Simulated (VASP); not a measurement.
Here is the system:

```
CdS
1.0
    0.00000     2.91323     2.91323
    2.91323     0.00000     2.91323
    2.91323     2.91323     0.00000
Cd S
1 1
Direct
  0.00000   0.00000   0.00000
  0.25000   0.25000   0.25000
```

Level of theory: PBEsol GGA, VASP's PBE PAW potentials (set 64) (plane waves; VASP). Settings: 480 eV cut-off, 10×10×10 Γ-centred mesh, Gaussian smearing of 0.050 eV, potentials Cd S.

Each row applies one change to this cell, which was relaxed at other settings and keeps the small stress of the first row; at a fixed cut-off the stress holds a Pulay part, so it need not integrate to ΔE exactly. Stress is in GPa, positive when the cell is compressed; gaps are those on the k-mesh, and 0.00 means metallic.

| change | ΔE (meV/atom) | σxx | σyy | σzz | largest shear component, with its sign (GPa) | gap (eV) |
|---|---|---|---|---|---|---|
| none | 0.0 | 0.30 | 0.30 | 0.30 | 0.00 | 1.02 |
| biaxial strain of +0.5 % in the xy plane | 0.0 | -0.35 | -0.35 | -0.25 | 0.00 | 0.98 |
| biaxial strain of -0.5 % in the xy plane | 1.1 | 0.98 | 0.98 | 0.88 | 0.00 | 1.03 |
| biaxial strain of +1.0 % in the xy plane | 0.9 | -0.96 | -0.96 | -0.77 | 0.00 | 0.95 |
| biaxial strain of -1.0 % in the xy plane | 3.2 | 1.68 | 1.68 | 1.50 | 0.00 | 1.05 |
| biaxial strain of +1.5 % in the xy plane | ? | ? | ? | ? | ? | ? |
| biaxial strain of -1.5 % in the xy plane | 6.4 | 2.42 | 2.42 | 2.16 | 0.00 | 1.06 |
| biaxial strain of +2.0 % in the xy plane | ? | ? | ? | ? | ? | ? |
| biaxial strain of -2.0 % in the xy plane | 10.7 | 3.19 | 3.19 | 2.85 | 0.00 | 1.08 |
| biaxial strain of +2.5 % in the xy plane | 9.2 | -2.65 | -2.65 | -2.13 | 0.00 | 0.86 |
| biaxial strain of -2.5 % in the xy plane | 16.2 | 3.99 | 3.99 | 3.58 | 0.00 | 1.09 |
| biaxial strain of +3.0 % in the xy plane | 13.8 | -3.17 | -3.17 | -2.54 | 0.00 | 0.84 |
| biaxial strain of -3.0 % in the xy plane | 22.9 | 4.83 | 4.83 | 4.36 | 0.00 | 1.10 |

Q: Fill in the missing entries.

A: 
- biaxial strain of +1.5 % in the xy plane, ΔE (meV/atom): 2.8
- biaxial strain of +1.5 % in the xy plane, σxx: -1.55
- biaxial strain of +1.5 % in the xy plane, σyy: -1.55
- biaxial strain of +1.5 % in the xy plane, σzz: -1.25
- biaxial strain of +1.5 % in the xy plane, largest shear component, with its sign (GPa): 0.00
- biaxial strain of +1.5 % in the xy plane, gap (eV): 0.92
- biaxial strain of +2.0 % in the xy plane, ΔE (meV/atom): 5.6
- biaxial strain of +2.0 % in the xy plane, σxx: -2.11
- biaxial strain of +2.0 % in the xy plane, σyy: -2.11
- biaxial strain of +2.0 % in the xy plane, σzz: -1.71
- biaxial strain of +2.0 % in the xy plane, largest shear component, with its sign (GPa): 0.00
- biaxial strain of +2.0 % in the xy plane, gap (eV): 0.89

Failed runs are left out, and for metals the shear rows, which the mesh's noise covers.

The compound is CdS in the zinc blende structure, a metastable form; wurtzite is the usual one.
